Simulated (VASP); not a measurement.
Calculation: PBE GGA, VASP's PBE PAW potentials (set 64) (plane waves; VASP).

VASP ran on this input.

File KPOINTS:
```
k-points along high-symmetry lines
15
Line-mode
Reciprocal
  0.000000   0.000000   0.000000 ! GAMMA
 -0.500000  -0.500000   0.000000 ! X

 -0.500000  -0.500000   0.000000 ! X
 -0.375000  -0.375000   0.250000 ! U

 -0.375000   0.000000   0.375000 ! K
  0.000000   0.000000   0.000000 ! GAMMA

  0.000000   0.000000   0.000000 ! GAMMA
  0.000000   0.000000   0.500000 ! L

  0.000000   0.000000   0.500000 ! L
 -0.500000  -0.250000   0.250000 ! W

 -0.500000  -0.250000   0.250000 ! W
 -0.500000  -0.500000   0.000000 ! X
```

**INCAR**
```
SYSTEM = NbAl
PREC = Accurate
ENCUT = 400
EDIFF = 1E-7
NELM = 100
ALGO = Normal
LREAL = .FALSE.
LASPH = .TRUE.
ISMEAR = 0
SIGMA = 0.05
GGA = PE
LMAXMIX = 4
LWAVE = .FALSE.
LCHARG = .FALSE.
LORBIT = 11
ICHARG = 11
```

### POSCAR
```
NbAl
1
    0.0000000000     2.9725725345     2.9725725345
    2.9725725345     0.0000000000     2.9725725345
    2.9725725345     2.9725725345     0.0000000000
Nb Al
1 1
Direct
  1.0000000000   0.0000000000   0.0000000000
  0.2500000000   0.2500000000   0.2500000000
```

POTCAR, in this order: Nb_sv Al (PBE.64 set). Program: vasp_std. Read from the step before: CHGCAR.

What VASP printed:

### OUTCAR
```
 ion  position               nearest neighbor table
   1  0.000  0.000  0.000-   2 2.57   2 2.57   2 2.57   2 2.57
   2  0.250  0.250  0.250-   1 2.57   1 2.57   1 2.57   1 2.57
  LATTYP: Found a face centered cubic cell.
 ALAT       =     5.9451450690
 Subroutine PRICEL returns:
 Original cell was already a primitive cell.
 Subroutine GETGRP returns: Found 24 space group operations
The static configuration has the point symmetry T_d .
The dynamic configuration has the point symmetry T_d .
 Subroutine INISYM returns: Found 24 space group operations
   k-points           NKPTS =     90   k-points in BZ     NKDIM =     90   number of bands    NBANDS=     12
   number of dos      NEDOS =    301   number of ions     NIONS =      2
   total plane-waves  NPLWV =  21952
   dimension x,y,z NGX =    28 NGY =   28 NGZ =   28
   dimension x,y,z NGXF=    56 NGYF=   56 NGZF=   56
   ions per type =               1   1
   PREC   = accura    normal or accurate (medium, high low for compatibility)
   ISTART =      0    job   : 0-new  1-cont  2-samecut
   ICHARG =     11    charge: 1-file 2-atom 10-const
   ISPIN  =      1    spin polarized calculation?
   LNONCOLLINEAR =      F non collinear calculations
   LSORBIT =      F    spin-orbit coupling
   INIWAV =      1    electr: 0-lowe 1-rand  2-diag
   ENCUT  =  400.0 eV  29.40 Ry    5.42 a.u.   6.86  6.86  6.86*2*pi/ulx,y,z
...
```

File OSZICAR:
```
       N       E                     dE             d eps       ncg     rms          rms(c)
DAV:   1     0.916430887223E+02    0.91643E+02   -0.71527E+03  2280   0.100E+03
DAV:   2    -0.408144287583E+01   -0.95725E+02   -0.92006E+02  2736   0.317E+02
DAV:   3    -0.100288398027E+02   -0.59474E+01   -0.55911E+01  3532   0.576E+01
DAV:   4    -0.102735405962E+02   -0.24470E+00   -0.22984E+00  2948   0.123E+01
DAV:   5    -0.102895090094E+02   -0.15968E-01   -0.15751E-01  3500   0.272E+00
DAV:   6    -0.102898698053E+02   -0.36080E-03   -0.35730E-03  2936   0.318E-01
DAV:   7    -0.102898855504E+02   -0.15745E-04   -0.15724E-04  3404   0.561E-02
DAV:   8    -0.102898863541E+02   -0.80372E-06   -0.80310E-06  3084   0.868E-03
DAV:   9    -0.102898864060E+02   -0.51880E-07   -0.52312E-07  2460   0.178E-03
   1 F= -.10289886E+02 E0= -.10287863E+02  d E =-.404624E-02
```

**OUTCAR**
```
 val. band max:        4.9059898521   @ k =  -0.2143   0.0000   0.2143

 cond. band min:       4.9169723986   @ k =  -0.4286  -0.4286   0.0000



 k-point     1 :       0.0000    0.0000    0.0000
  band No.  band energies     occupation
      1     -50.2296      2.00000
      2     -26.3041      2.00000
      3     -26.3041      2.00000
      4     -26.3041      2.00000
      5      -1.7160      2.00000
      6       3.5173      2.00000
      7       3.5173      2.00000
      8       3.5173      2.00000
      9       5.2280      0.00000
     10       5.2280      0.00000
     11      11.3721      0.00000
     12      11.9746      0.00000

 k-point     2 :      -0.0357   -0.0357    0.0000
  band No.  band energies     occupation
      1     -50.2296      2.00000
      2     -26.3045      2.00000
      3     -26.3043      2.00000
      4     -26.3043      2.00000
      5      -1.6941      2.00000
      6       3.4990      2.00000
      7       3.5279      2.00000
      8       3.5279      2.00000
      9       5.2078      0.00000
     10       5.2362      0.00000
     11      11.3746      0.00000
     12      11.8935      0.00000

 k-point     3 :      -0.0714   -0.0714    0.0000
  band No.  band energies     occupation
      1     -50.2295      2.00000
      2     -26.3058      2.00000
      3     -26.3047      2.00000
      4     -26.3047      2.00000
      5      -1.6287      2.00000
      6       3.4460      2.00000
      7       3.5598      2.00000
      8       3.5598      2.00000
      9       5.1487      0.00000
     10       5.2605      0.00000
     11      11.3795      0.00000
     12      11.6593      0.00000

 k-point     4 :      -0.1071   -0.1071    0.0000
  band No.  band energies     occupation
      1     -50.2294      2.00000
      2     -26.3078      2.00000
      3     -26.3055      2.00000
      4     -26.3055      2.00000
      5      -1.5207      2.00000
      6       3.3625      2.00000
      7       3.6132      2.00000
...
```

The density is held fixed in this step, so its total energy and stress have no physical meaning. The crystal is a metal: the printed "val. band max" and "cond. band min" are only the highest filled and lowest empty levels among the k-points sampled, not the edges of a gap.

The structure was generated: NbAl was put into the zinc blende type (F-43m), which need not be its known phase. It was relaxed first, which changed the volume by -26 %.
